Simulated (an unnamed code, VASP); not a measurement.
## Ca7BeF16 (a cell with a defect) (Fluorite): VASP beside the unnamed code

```
CELL_PARAMETERS angstrom
0.00000 5.46200 5.46200
5.46200 0.00000 5.46200
5.46200 5.46200 0.00000
ATOMIC_POSITIONS crystal
Be 0.00000 0.00000 0.00000
Ca 0.00000 0.00000 0.50000
Ca 0.00000 0.50000 0.00000
Ca 0.00000 0.50000 0.50000
Ca 0.50000 0.00000 0.00000
Ca 0.50000 0.00000 0.50000
Ca 0.50000 0.50000 0.00000
Ca 0.50000 0.50000 0.50000
F 0.11630 0.11630 0.11630
F 0.11630 0.11630 0.65110
F 0.11630 0.65110 0.11630
F 0.11949 0.62684 0.62684
F 0.65110 0.11630 0.11630
F 0.62684 0.11949 0.62684
F 0.62684 0.62684 0.11949
F 0.62684 0.62684 0.62684
F 0.37316 0.37316 0.37316
F 0.37316 0.37316 0.88051
F 0.37316 0.88051 0.37316
F 0.34890 0.88370 0.88370
F 0.88051 0.37316 0.37316
F 0.88370 0.34890 0.88370
F 0.88370 0.88370 0.34890
F 0.88370 0.88370 0.88370
```

Alike in both runs: task electric field gradients; functional r2SCAN; k mesh 3 × 3 × 3; occupations fermi-dirac, width 0.01 eV; no spin polarisation.

```csv
,VASP,unnamed code
version,VASP 6.6.1,unnamed code
potentials or method,"VASP PAW PBE potentials, release 64 (Be, Ca_sv, F)","plane-wave PAW, scalar-relativistic"
plane-wave cutoff (eV),520,500
valence electrons in the cell,184,184
```

VASP gave:

- gap on the k mesh at the Fermi level (eV): 6.72
- pressure (GPa): -5.2
- rms of the force components (eV/Å): 0.019
- Vzz of the field gradient on the site that differs most (V/Å²): 40.1

Question: Estimate the unnamed code's values.

Answer: gap on the k mesh at the Fermi level (eV): 6.73; pressure (GPa): -5.6; rms of the force components (eV/Å): 0.019; Vzz of the field gradient on the site that differs most (V/Å²): 39.5.

Atom by atom the forces differ by 0.010 eV/Å (rms over components).

Caveats: the PAW data sets were made with another functional, which shifts forces and pressure a little (VASP). r2SCAN opens gaps a little over a GGA but as a rule still falls short of measured ones.

How long it took:

|  | VASP | unnamed code |
| --- | --- | --- |
| wall time | not given | 43 s |
| run on | 1 core | 1 thread |
| processor | Intel Xeon Platinum 8488C (Sapphire Rapids) | not recorded |
| launch command | `mpirun -np 1 vasp_std > vasp.out` | `dft run input.yaml --threads 1 --pin off --max-ram 2560MiB --backend cpu --events-out ev --progress --plain --runs-dir out` |

Each run was timed once on a shared host, so it is rough. A time includes anything else that the run computed. The unnamed code was a development build.
